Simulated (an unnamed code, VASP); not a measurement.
# Cu: VASP beside the unnamed code

One calculation is typed for both programs; each brings its own data sets. How far apart do they land? Of the first pair: The structure shown is the start of the unnamed-code relaxation below; VASP solves that cell, so the two are compared at the walk's first step.

Method: plane waves, with VASP 6.6.1 beside it; PBEsol, in the unnamed code.

**1. The structure**

The cell holds 10 atoms: 10 Cu. Cell: a = 2.556 Å, b = 2.556 Å, c = 32.784 Å, α = 90.0°, β = 90.0°, γ = 60.0°. It derives from Cu. As first built, before any earlier steps moved the atoms or strained the cell (in the runner's words): stoichiometric True; symmetric True; series ['metal Cu111', 10, 'layers']. Vacuum lies along c.

**2. The unnamed code: relaxation, PBEsol**

The unnamed code runs on its PAW soft_1 files.

The two programs are compared at the cell with which this relaxation starts, whose forces are those of its first step.

Contents of input.yaml:

```yaml
crystal:
  lattice:
    - [2.556191014, 0.0, 0.0]
    - [1.278095507, 2.213726355, 0.0]
    - [0.0, 0.0, 32.7840910081]
  atoms:
    - { symbol: Cu, position: [0.0, 0.0, 0.786481803] }
    - { symbol: Cu, position: [0.666666667, 0.666666667, 0.72281918] }
    - { symbol: Cu, position: [0.333333333, 0.333333333, 0.659156557] }
    - { symbol: Cu, position: [0.0, 0.0, 0.595493934] }
    - { symbol: Cu, position: [0.666666667, 0.666666667, 0.531831311] }
    - { symbol: Cu, position: [0.333333333, 0.333333333, 0.468168689] }
    - { symbol: Cu, position: [0.0, 0.0, 0.404506066] }
    - { symbol: Cu, position: [0.666666667, 0.666666667, 0.340843443] }
    - { symbol: Cu, position: [0.333333333, 0.333333333, 0.27718082] }
    - { symbol: Cu, position: [0.0, 0.0, 0.213518197] }
kpoints:
  mp_grid: { grid: [12, 12, 1] }
scf:
  occupations: { method: fermi_dirac, width: 0.05 }
  n_extra_bands: 10
hamiltonian:
  xc: pbesol
  pseudopotentials: { kind: paw, paw: { folder: soft_1 }, xc_functional: pbe }
output:
  forces: true
  write_potential: true
  volumetric_format: []
relax:
  f_tol: 0.03
  max_steps: 45
  constraints: [{ sites: [3, 4, 5, 6] }]
```

Run with:

```bash
$ dft run input.yaml --threads 4 --pin off --max-ram 11264MiB --backend cpu --events-out ev --progress --plain --runs-dir out
```

Numbers of over 12 decimals in the logs are rounded to 6 here.

Log:

```text
scf.n_extra_bands = 10 over 95 filled bands (N_el = 190.0): the run solves 105 bands
Engine: dft, aarch64-unknown-linux-gnu
Pseudopotentials: kind: paw
Pseudopotential: Cu, paw, valence charge 19, recommended cutoff 420 eV (normal), soft_1/Cu.paw
Functional definition: PBEsol
  exchange = pbesol_x
  correlation = pbesol_c
Crystal: 10 atoms, lattice volume = 185.516 Å³
Basis set: ecut = 420 eV, 3727 PW (Γ), exchange–correlation on 36×36×450 points (8 copies of the dense FFT grid, shifted against one another)
Bands: 105, of which v1, the nominal top of the filled ones, is band 95 counted from 1 (94 counted from 0)
Symmetry: 12 space group operations
Space group: P-3m1 (ITA 164), of the structure as read, at distance tolerance 5.7e-5 Å
k-points: 19 of 144
Non-local potential: Cu, projectors of the file, l = 0: 3, l = 1: 2, l = 2: 3, l = 3: 1
PAW form: soft (Blöchl's): semilocal exchange-correlation on the pseudo side does not see the compensation charge
PAW frozen core: Cu, regenerated for the run's functional, and the local potential with it (the file was generated under x = pbe(κ = 0.804, μ = 0.219515), c = pbe(β = 0.066725))
PAW one-centre angular grid: Cu, 590 points (default); XC on 64 Gauss nodes
Initial density: superposition of atomic densities (neutral atoms: chi_scale 0, normalization atom)
Initial wavefunctions: pseudopotential atomic-orbital guess
Functional: x = pbesol(κ = 0.804, μ = 0.123457), c = pbesol(β = 0.046)
SCF iter   1: F=—  HF=-65896.988072 eV  |F-HF|=—  |Δ(HF+E_count)|=         —  Δρ=2.31e-1  dr2=5.91e1  ethr=3.10e-3  ⟨swp⟩=5.8  Hψ=7230  notcnv=0
preconditioner: auto → LDOS  [metal: Δε(μ)=0.015 eV  Ē_g=5.911 eV  σ=0.050 eV  W_gap=0.07  n_scr=28 (ndim 8)  ℏωp=28.6 eV  f_vac=0.348  D(μ)=6.10/eV (n_scr^D=24)  β→1.0]
SCF iter   2: F=—  HF=-65958.149009 eV  |F-HF|=—  |Δ(HF+E_count)|=    6.12e1  Δρ=4.56e-1  dr2=2.07e2  ethr=3.10e-3  ⟨swp⟩=4.0  Hψ=7013  notcnv=0  defer=33  recentre
SCF iter   3: F=—  HF=-65887.147157 eV  |F-HF|=—  |Δ(HF+E_count)|=    7.10e1  Δρ=5.43e-2  dr2=3.57e0  ethr=3.10e-3  ⟨swp⟩=4.0  Hψ=5709  notcnv=0  defer=66
SCF iter   4: F=—  HF=-65886.531276 eV  |F-HF|=—  |Δ(HF+E_count)|=   6.16e-1  Δρ=1.56e-2  dr2=2.38e-1  ethr=1.88e-3  ⟨swp⟩=2.2  Hψ=3491  notcnv=0  defer=56
SCF iter   5: F=—  HF=-65886.488131 eV  |F-HF|=—  |Δ(HF+E_count)|=   4.31e-2  Δρ=6.39e-3  dr2=5.48e-2  ethr=1.25e-4  ⟨swp⟩=2.2  Hψ=3722  notcnv=0  defer=56
SCF iter   6: F=—  HF=-65886.489242 eV  |F-HF|=—  |Δ(HF+E_count)|=   1.11e-3  Δρ=2.34e-3  dr2=7.68e-3  ethr=2.88e-5  ⟨swp⟩=2.1  Hψ=3043  notcnv=0  defer=57
SCF iter   7: F=—  HF=-65886.489272 eV  |F-HF|=—  |Δ(HF+E_count)|=   2.98e-5  Δρ=5.91e-4  dr2=7.41e-4  ethr=4.04e-6  ⟨swp⟩=2.0  Hψ=2940  notcnv=0  defer=57
SCF iter   8: F=—  HF=-65886.489457 eV  |F-HF|=—  |Δ(HF+E_count)|=   1.85e-4  Δρ=2.99e-4  dr2=2.45e-4  ethr=3.90e-7  ⟨swp⟩=2.2  Hψ=3035  notcnv=0  defer=57
SCF iter   9: F=—  HF=-65886.489469 eV  |F-HF|=—  |Δ(HF+E_count)|=   1.21e-5  Δρ=1.38e-4  dr2=1.00e-4  ethr=1.29e-7  ⟨swp⟩=1.6  Hψ=2116  notcnv=0  defer=57
SCF iter  10: F=-65886.489473 eV  HF=-65886.489477 eV  |F-HF|=3.12e-6  |Δ(HF+E_count)|=   7.40e-6  Δρ=6.23e-5  dr2=6.85e-6  ethr=1.18e-8  ⟨swp⟩=10.5  Hψ=17497  notcnv=0
SCF 1 converged in 10 iterations: F = -65886.489473 eV  dr2 = 6.85e-6
  greatest PAW one-centre occupation: 1.000 electrons in one spin orbital (limit 2), on the Cu atom at site 9 (counted from 0), in its partial waves of l = 0
relax step   1: F+E_penalty+E_count = -65886.48947348 eV  Δ(F+E_penalty+E_count) = +0.000e0 eV  max|allowed force component| = 2.803e-1 eV/Å  Δτ_max = 0.0000 Å  (10 SCF iters, dr2 threshold 2.25e-5 eV, accepted)
Initial density: handed on by an earlier stage of this run
Initial wavefunctions: those handed on with the density
iter 1 solved again at ethr=1.03e-4 eV; its pass at ethr=3.10e-3 eV (dr2=1.96e-1 eV) is discarded
SCF iter   1: F=—  HF=-65886.562266 eV  |F-HF|=—  |Δ(HF+E_count)|=         —  Δρ=1.09e-2  dr2=1.32e-1  ethr=1.03e-4  ⟨swp⟩=1.9  Hψ=7384  notcnv=0  defer=47
preconditioner: auto → LDOS  [metal: Δε(μ)=0.048 eV  Ē_g=6.726 eV  σ=0.050 eV  W_gap=0.23  n_scr=28 (ndim 8)  ℏωp=28.6 eV  f_vac=0.351  D(μ)=4.76/eV (n_scr^D=22)  β→1.0]
SCF iter   2: F=—  HF=-65886.565133 eV  |F-HF|=—  |Δ(HF+E_count)|=   2.87e-3  Δρ=1.25e-2  dr2=2.36e-1  ethr=6.97e-5  ⟨swp⟩=2.4  Hψ=3835  notcnv=0  defer=47
SCF iter   3: F=—  HF=-65886.536144 eV  |F-HF|=—  |Δ(HF+E_count)|=   2.90e-2  Δρ=6.97e-3  dr2=9.04e-2  ethr=6.97e-5  ⟨swp⟩=2.1  Hψ=3889  notcnv=0  defer=47
SCF iter   4: F=—  HF=-65886.526945 eV  |F-HF|=—  |Δ(HF+E_count)|=   9.20e-3  Δρ=1.73e-3  dr2=1.18e-2  ethr=4.76e-5  ⟨swp⟩=1.8  Hψ=2738  notcnv=0  defer=47
SCF iter   5: F=—  HF=-65886.526875 eV  |F-HF|=—  |Δ(HF+E_count)|=   6.99e-5  Δρ=1.33e-3  dr2=2.18e-3  ethr=6.19e-6  ⟨swp⟩=2.0  Hψ=2867  notcnv=0  defer=47
[...]
WARN: The output density's exchange-correlation potential varies sharply where the density is thin. Do not read a vacuum level from v_tot or v_xc, or from such a field of the output density. On a cell that repeats whose density bears no net charge and no dipole along the vacuum's axis use v_es (v_loc + v_h of the components); under efield.dipole_correction with no amplitude use v_es + v_field, which holds any externa [...]
SCF converged after 3 iterations
Free energy (F): -65886.545964 eV
Harris-Foulkes:  -65886.545964 eV  (|F-HF|=3.79e-8)
Internal energy: -65886.509509 eV  (E = F + TS)
E sigma→0 (E₀):  -65886.527736 eV
Entropy (-TS):   -0.036454 eV (-3.645 meV/atom)
Fermi energy:    8.519816 eV
--- Per-component energies (eV) ---
  E_band       = -5133.060768
  E_kinetic    = 2622.348838
  E_local      = -493746.740268  (includes V_loc(G=0)·N_el)
  E_nonlocal   = 8913.604335
  E_hartree    = 242682.182585
  E_xc         = -686.013459
  E_vxc        = -889.095304  (∫ρ·V_xc dr)
  E_paw        = -17786.599211  (= ΣΔE_a)
  E_vpaw       = -7397.506544  (= ΣTr[D̂ρ^β])
  E_aug_tail   = 0.009132  (compensation charges beyond the density's cutoff)
  E_ewald      = 192112.636512
  E_core_change = 2.062027  (= ΣΔE_core)
  E_smearing   = -0.036454  (= −TS)
  E_closure    = 0.000000  (closes the sum)
  Σ components = -65886.545964   (vs F -65886.545964, Δ=0.00e0)
--- Forces (eV/Å), atoms counted from 1 ---
  atom   1  Cu     0.00000000    -0.00000000     0.02176054
  atom   2  Cu    -0.00000000    -0.00000000    -0.00309684
  atom   3  Cu     0.00000000     0.00000000    -0.00342854
  atom   4  Cu    -0.00000000     0.00000000    -0.23987461
  atom   5  Cu    -0.00000000    -0.00000000    -0.01449092
  atom   6  Cu     0.00000000     0.00000000     0.01449092
  atom   7  Cu     0.00000000    -0.00000000     0.23987461
  atom   8  Cu     0.00000000    -0.00000000     0.00342854
  atom   9  Cu    -0.00000000     0.00000000     0.00309684
  atom  10  Cu    -0.00000000     0.00000000    -0.02176054
  max |Σ_I F_I| component: 2.43e-17 eV/Å
--- Band table (eV; the first three rows and the last of 19) ---
  k-point 0: bands = [... 91 lower, 6.7417, 6.8423, 6.8674, 6.8674, 6.9697, 6.9697, 6.9942, 6.9942, ... 6 higher]
  k-point 1: bands = [... 91 lower, 6.6960, 6.7470, 6.8721, 6.8794, 6.9751, 7.0004, 7.1902, 7.6979, ... 6 higher]
  k-point 2: bands = [... 91 lower, 6.7581, 6.8827, 6.9098, 6.9886, 7.0165, 7.3063, 7.8536, 8.6133, ... 6 higher]
  k-point 18: bands = [... 91 lower, 11.7667, 11.7667, 11.8109, 11.8924, 11.8924, 11.9890, 12.1727, 12.1727, ... 6 higher]
--- Relaxed structure (4 steps of the walk, 4 accepted, 0 SCFs on fresh bases) ---
  F+E_penalty+E_count = -65886.54596363 eV   max|allowed force component| = 2.176e-2 eV/Å
  atoms:
    - { symbol: Cu, position: [-9.050671700531021e-18, 0, 0.780126] }
    - { symbol: Cu, position: [0.666667, 0.666667, 0.718844] }
    - { symbol: Cu, position: [0.333333, 0.333333, 0.657267] }
    - { symbol: Cu, position: [0.0, 0.0, 0.595493934] }
    - { symbol: Cu, position: [0.666667, 0.666667, 0.531831] }
    - { symbol: Cu, position: [0.333333, 0.333333, 0.468169] }
    - { symbol: Cu, position: [0.0, 0.0, 0.404506066] }
    - { symbol: Cu, position: [0.666667, 0.666667, 0.342733] }
    - { symbol: Cu, position: [0.333333, 0.333333, 0.281156] }
    - { symbol: Cu, position: [9.050671700531023e-18, 0, 0.219874] }
```

Elapsed: 25 s, on 4 threads of Arm Neoverse V2, shared host; peak memory 0.84 GiB.

The column dr2 measures how far the density is from self-consistency, as an energy; F and HF (Harris–Foulkes) agree once it is small.

**3. VASP: single point, PBEsol, start cell, pair 1**

The same cell, functional, mesh and smearing now go to VASP, with its own data sets.

Lines of VASP's logs that name or quote its potential files are left out.

Contents of INCAR:

```
SYSTEM = Cu
PREC = Accurate
ENCUT = 520
EDIFF = 1E-06
NELM = 120
ISMEAR = -1
SIGMA = 0.05
LREAL = .FALSE.
ALGO = Normal
GGA = PS
NBANDS = 68
LASPH = .TRUE.
LORBIT = 11
LWAVE = .FALSE.
LCHARG = .FALSE.
ISIF = 2
GGA_COMPAT = .FALSE.
KPAR = 2
```

Contents of POSCAR:

```
Cu
1.0
    2.5561910140      0.0000000000      0.0000000000
    1.2780955070      2.2137263550      0.0000000000
    0.0000000000      0.0000000000     32.7840910081
Cu
10
Direct
    0.0000000000      0.0000000000      0.7864818030
    0.6666666667      0.6666666667      0.7228191868
    0.3333333333      0.3333333333      0.6591565708
    0.0000000000      0.0000000000      0.5954939242
    0.6666666667      0.6666666667      0.5318313080
    0.3333333333      0.3333333333      0.4681686920
    0.0000000000      0.0000000000      0.4045060759
    0.6666666667      0.6666666667      0.3408434292
    0.3333333333      0.3333333333      0.2771808132
    0.0000000000      0.0000000000      0.2135181971
```

Contents of KPOINTS:

```
Automatic mesh
0
Gamma
12 12 1
0 0 0
```

The projector-augmented-wave data sets are Cu (PBE family, release 64).

Run with:

```bash
$ mpirun -np 2 vasp_std
```

Log:

```text
[banner, memory and clock lines left out]
running    2 mpi-ranks, on    1 nodes
 distrk:  each k-point on    1 cores,    2 groups
 distr:  one band on    1 cores,    1 groups

 POSCAR found type information on POSCAR Cu
 POSCAR found :  1 types and      10 ions
|                                                                             |
|               ----> ADVICE to this user running VASP <----                  |
|                                                                             |
|     You enforced a specific xc type in the INCAR file but a different       |
|     [... a line on the potential file left out ...]
|     I HOPE YOU KNOW WHAT YOU ARE DOING!                                     |
|                                                                             |

 LDA part: xc-table for (Slater+PW92), standard interpolation
 POSCAR, INCAR and KPOINTS ok, starting setup
 FFT: planning ... GRIDC
 FFT: planning ... GRID_SOFT
 FFT: planning ... GRID
 WAVECAR not read
 entering main loop
       N       E                     dE             d eps       ncg     rms          rms(c)
DAV:   1     0.107425818016E+04    0.10743E+04   -0.48033E+04  2592   0.255E+03
DAV:   2     0.114604033115E+03   -0.95965E+03   -0.92721E+03  2584   0.499E+02
DAV:   3    -0.444913248524E+02   -0.15910E+03   -0.14643E+03  2600   0.244E+02
DAV:   4    -0.521245381085E+02   -0.76332E+01   -0.75152E+01  2864   0.752E+01
DAV:   5    -0.522873977035E+02   -0.16286E+00   -0.16262E+00  2984   0.988E+00    0.262E+01
DAV:   6    -0.464860125731E+02    0.58014E+01   -0.11549E+02  2896   0.141E+02    0.141E+01
DAV:   7    -0.420160212943E+02    0.44700E+01   -0.22561E+01  3040   0.857E+01    0.496E+00
DAV:   8    -0.418454453764E+02    0.17058E+00   -0.10080E+01  3372   0.643E+01    0.139E+00
DAV:   9    -0.419255944520E+02   -0.80149E-01   -0.16552E+00  3060   0.141E+01    0.213E+00
DAV:  10    -0.418552267323E+02    0.70368E-01   -0.32380E-01  3052   0.147E+01    0.127E+00
DAV:  11    -0.418343894734E+02    0.20837E-01   -0.92275E-02  3424   0.750E+00    0.546E-01
DAV:  12    -0.418330532150E+02    0.13363E-02   -0.61375E-02  2928   0.319E+00    0.163E-01
DAV:  13    -0.418335136349E+02   -0.46042E-03   -0.93474E-03  2908   0.177E+00    0.152E-01
DAV:  14    -0.418329347014E+02    0.57893E-03   -0.30876E-03  2940   0.124E+00    0.865E-02
[...]
DAV:  20    -0.418326692699E+02   -0.38504E-04   -0.31371E-05  2856   0.133E-01    0.756E-03
DAV:  21    -0.418326938395E+02   -0.24570E-04   -0.89743E-06  2780   0.467E-02    0.373E-03
DAV:  22    -0.418327258042E+02   -0.31965E-04   -0.30007E-06  2060   0.323E-02    0.295E-03
DAV:  23    -0.418327415874E+02   -0.15783E-04   -0.18060E-06  1656   0.224E-02    0.195E-03
DAV:  24    -0.418327489211E+02   -0.73337E-05   -0.13591E-06  1616   0.170E-02    0.251E-03
DAV:  25    -0.418327566333E+02   -0.77122E-05   -0.10799E-06  1612   0.201E-02    0.117E-03
DAV:  26    -0.418327578502E+02   -0.12169E-05   -0.24925E-07  1576   0.688E-03    0.626E-04
DAV:  27    -0.418327585389E+02   -0.68866E-06   -0.80219E-08  1520   0.269E-03
   1 F= -.41832759E+02 E0= -.41813751E+02  d E =-.380149E-01
```

OUTCAR, selected parts (step 3):

```text
ion  position               nearest neighbor table
   1  0.000  0.000  0.786-   2 2.56   2 2.56   2 2.56
   2  0.667  0.667  0.723-   3 2.56   3 2.56   3 2.56   1 2.56   1 2.56   1 2.56
   3  0.333  0.333  0.659-   2 2.56   2 2.56   2 2.56   4 2.56   4 2.56   4 2.56
   4  0.000  0.000  0.595-   5 2.56   5 2.56   5 2.56   3 2.56   3 2.56   3 2.56
   5  0.667  0.667  0.532-   6 2.56   6 2.56   6 2.56   4 2.56   4 2.56   4 2.56
   6  0.333  0.333  0.468-   5 2.56   5 2.56   5 2.56   7 2.56   7 2.56   7 2.56
   7  0.000  0.000  0.405-   6 2.56   6 2.56   6 2.56   8 2.56   8 2.56   8 2.56
   8  0.667  0.667  0.341-   9 2.56   9 2.56   9 2.56   7 2.56   7 2.56   7 2.56
   9  0.333  0.333  0.277-   8 2.56   8 2.56   8 2.56  10 2.56  10 2.56  10 2.56
  10  0.000  0.000  0.214-   9 2.56   9 2.56   9 2.56

  LATTYP: Found a hexagonal cell.
 ALAT       =     2.5561910140
 C/A-ratio  =    12.8253682253

 Subroutine GETGRP returns: Found 12 space group operations
 (whereof 12 operations were pure point group operations)

The static configuration has the point symmetry D_3d.

 Found     19 irreducible k-points:

   k-points           NKPTS =     19   k-points in BZ     NKDIM =     19   number of bands    NBANDS=     68

   dimension x,y,z NGX =    20 NGY =   20 NGZ =  250
   dimension x,y,z NGXF=    40 NGYF=   40 NGZF=  500

   ENCUT  =  520.0 eV  38.22 Ry    6.18 a.u.   4.75  4.75 60.96*2*pi/ulx,y,z

   NELECT =     110.0000    total number of electrons

 k-points in reciprocal lattice and weights: Automatic mesh
   0.00000000  0.00000000  0.00000000       0.007
   0.08333333 -0.00000000  0.00000000       0.042
   0.16666667  0.00000000  0.00000000       0.042
   0.25000000 -0.00000000  0.00000000       0.042
   0.33333333 -0.00000000  0.00000000       0.042
   0.41666667 -0.00000000  0.00000000       0.042
   0.50000000 -0.00000000  0.00000000       0.021
   0.16666667  0.08333333  0.00000000       0.042
   0.25000000  0.08333333  0.00000000       0.083
[...]
-0.41666667  0.25000000  0.00000000       0.083
  -0.33333333  0.33333333  0.00000000       0.014

 average (electrostatic) potential at core
       1 -67.7744       2 -68.0128       3 -67.9753       4 -68.0030       5 -68.0051
       6 -68.0051       7 -68.0030       8 -67.9753       9 -68.0128      10 -67.7744

 E-fermi :   2.9084

 k-point     1 :       0.0000    0.0000    0.0000
  band No.  band energies     occupation
    ...
     57       1.3355      2.00000
     58       1.3573      2.00000
     59       1.3573      2.00000
     60       2.3294      1.99998
     61       2.4722      1.99967
     62       7.0835      0.00000
     63       7.3498      0.00000
     64       7.9687      0.00000
     65       8.3791      0.00000
     66       9.5970      0.00000
    ...

 k-point     2 :       0.0833   -0.0000    0.0000
  band No.  band energies     occupation
    ...
     56       1.3388      2.00000
     57       1.3622      2.00000
     58       1.5619      2.00000
     59       2.0654      2.00000
     60       2.8538      1.49719
     61       3.0770      0.06631
     62       7.1891      0.00000
     63       7.5416      0.00000
     64       8.1614      0.00000
     65       8.5468      0.00000
    ...

 k-point     3 :       0.1667    0.0000    0.0000
  band No.  band energies     occupation
    ...
     55       1.3471      2.00000
     56       1.3750      2.00000
     57       1.6712      2.00000
     58       2.1973      2.00000
     59       2.9423      0.67373
     60       3.8544      0.00000
     61       4.2754      0.00000
     62       7.5269      0.00000
     63       8.1112      0.00000
     64       8.7545      0.00000
    ...

  Total       -5.3744542     -5.3744542     -4.5102671      0.0000000      0.0000000      0.0000000
  in kB      -46.4156637    -46.4156637    -38.9522417      0.0000000      0.0000000      0.0000000
  external PRESSURE =     -43.9278563 kB  Pullay stress =       0.0000000 kB

  energy-cutoff  :      520.00
  volume of cell :      185.52
      direct lattice vectors                 reciprocal lattice vectors
     2.556191014  0.000000000  0.000000000     0.391207071 -0.225863508  0.000000000
     1.278095507  2.213726355  0.000000000     0.000000000  0.451727016  0.000000000
     0.000000000  0.000000000 32.784091008     0.000000000  0.000000000  0.030502600

 POSITION                                       TOTAL-FORCE (eV/Angst)
 -----------------------------------------------------------------------------------
      0.00000      0.00000     25.78409         0.000000      0.000000     -0.257953
      2.55619      1.47582     23.69697        -0.000000     -0.000000     -0.003928
      1.27810      0.73791     21.60985        -0.000000     -0.000000      0.029425
      0.00000      0.00000     19.52273         0.000000      0.000000      0.020357
      2.55619      1.47582     17.43561        -0.000000     -0.000000      0.002976
      1.27810      0.73791     15.34849         0.000000      0.000000     -0.002976
      0.00000      0.00000     13.26136         0.000000      0.000000     -0.020357
      2.55619      1.47582     11.17424         0.000000      0.000000     -0.029425
      1.27810      0.73791      9.08712         0.000000      0.000000      0.003928
      0.00000      0.00000      7.00000         0.000000      0.000000      0.257953
 -----------------------------------------------------------------------------------
    total drift:                               -0.000000     -0.000000     -0.000002

  FREE ENERGIE OF THE ION-ELECTRON SYSTEM (eV)
  ---------------------------------------------------
  free  energy   TOTEN  =       -41.8327585389 eV

  energy  without entropy=      -41.7947436506  energy(sigma->0) =      -41.81375109

 total charge
# of ion       s       p       d       tot
------------------------------------------
    1        0.455   0.294   9.179   9.928
    2        0.447   0.379   9.174   9.999
    3        0.450   0.388   9.166  10.003
    4        0.450   0.385   9.167  10.003
    5        0.451   0.385   9.168  10.003
    6        0.451   0.385   9.168  10.003
    7        0.450   0.385   9.167  10.003
    8        0.450   0.388   9.166  10.003
    9        0.447   0.379   9.174   9.999
   10        0.455   0.294   9.179   9.928
--------------------------------------------------
tot          4.505   3.660  91.707  99.872

[... 3 further parts left out ...]
```

(Part 1 of 2 ends here.)

[Lines on the potential files, build, host, timing and source positions are cut from VASP's logs without a mark.]

[Logs are printed without paths, hosts, clocks, repeated set-up lines and the standing remarks that a program may print on its own settings, such as how far it seeks lower states.]

[Hosts, paths, dates, database ids (printed as entryN), source tags and the programs' standing remarks are cut or masked in the printed files.]

[VASP runs that did not converge can be left out without a line of their own.]
